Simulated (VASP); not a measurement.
Here is the system:

```xyz
8
Lattice="4.9036 0.0000 0.0000 0.0000 4.9036 0.0000 0.0000 0.0000 4.9036" Properties=species:S:1:pos:R:3 pbc="T T T"
Si     2.4518     2.4518     2.4518
Si     0.0000     0.0000     0.0000
Mo     1.2259     0.0000     2.4518
Mo     2.4518     1.2259     0.0000
Mo     2.4518     3.6777     0.0000
Mo     3.6777     0.0000     2.4518
Mo     0.0000     2.4518     3.6777
Mo     0.0000     2.4518     1.2259
```

Computed with PBE GGA, VASP's PBE PAW potentials (set 64) (plane waves; VASP 6.6.1). Run with 480 eV cut-off, 10×10×10 Γ-centred mesh, first-order Methfessel-Paxton smearing of 0.10 eV, potentials Si Mo_sv.

Each row applies one change to this cell, which was relaxed at other settings and keeps the small stress of the first row; at a fixed cut-off the stress holds a Pulay part, so it need not integrate to ΔE exactly. Stress is in GPa, positive when the cell is compressed.

| change | ΔE (meV/atom) | σxx | σyy | σzz | largest shear component, with its sign (GPa) | largest force (eV/Å) |
|---|---|---|---|---|---|---|
| none | 0.0 | 0.81 | 0.81 | 0.81 | 0.00 | 0.000 |
| biaxial strain of +0.5 % in the xy plane with the ions relaxed | 0.6 | -2.19 | -2.19 | -0.58 | 0.00 | 0.003 |
| biaxial strain of -0.5 % in the xy plane with the ions relaxed | 2.2 | 3.98 | 3.98 | 2.25 | 0.00 | 0.005 |
| biaxial strain of +1.0 % in the xy plane with the ions relaxed | 3.9 | -5.02 | -5.02 | -1.91 | 0.00 | 0.004 |
| biaxial strain of -1.0 % in the xy plane with the ions relaxed | 7.5 | 7.35 | 7.35 | 3.76 | 0.00 | 0.000 |
| biaxial strain of +1.5 % in the xy plane with the ions relaxed | 9.8 | -7.69 | -7.69 | -3.19 | 0.00 | 0.004 |
| biaxial strain of -1.5 % in the xy plane with the ions relaxed | 15.8 | 10.90 | 10.90 | 5.32 | 0.00 | 0.000 |
| biaxial strain of +2.0 % in the xy plane with the ions relaxed | 18.1 | -10.20 | -10.20 | -4.40 | 0.00 | 0.003 |
| biaxial strain of -2.0 % in the xy plane with the ions relaxed | 27.4 | 14.66 | 14.66 | 6.96 | 0.00 | 0.001 |
| biaxial strain of +2.5 % in the xy plane with the ions relaxed | 28.8 | -12.56 | -12.56 | -5.57 | 0.00 | 0.000 |
| biaxial strain of -2.5 % in the xy plane with the ions relaxed | 42.4 | 18.62 | 18.62 | 8.68 | 0.00 | 0.000 |
| biaxial strain of +3.0 % in the xy plane with the ions relaxed | 41.7 | -14.79 | -14.79 | -6.68 | 0.00 | 0.003 |
| biaxial strain of -3.0 % in the xy plane with the ions relaxed | 61.0 | 22.80 | 22.80 | 10.48 | 0.00 | 0.000 |

Failed runs are left out, and for metals the shear rows, which the mesh's noise covers.

The compound is Mo3Si in the A15 structure.
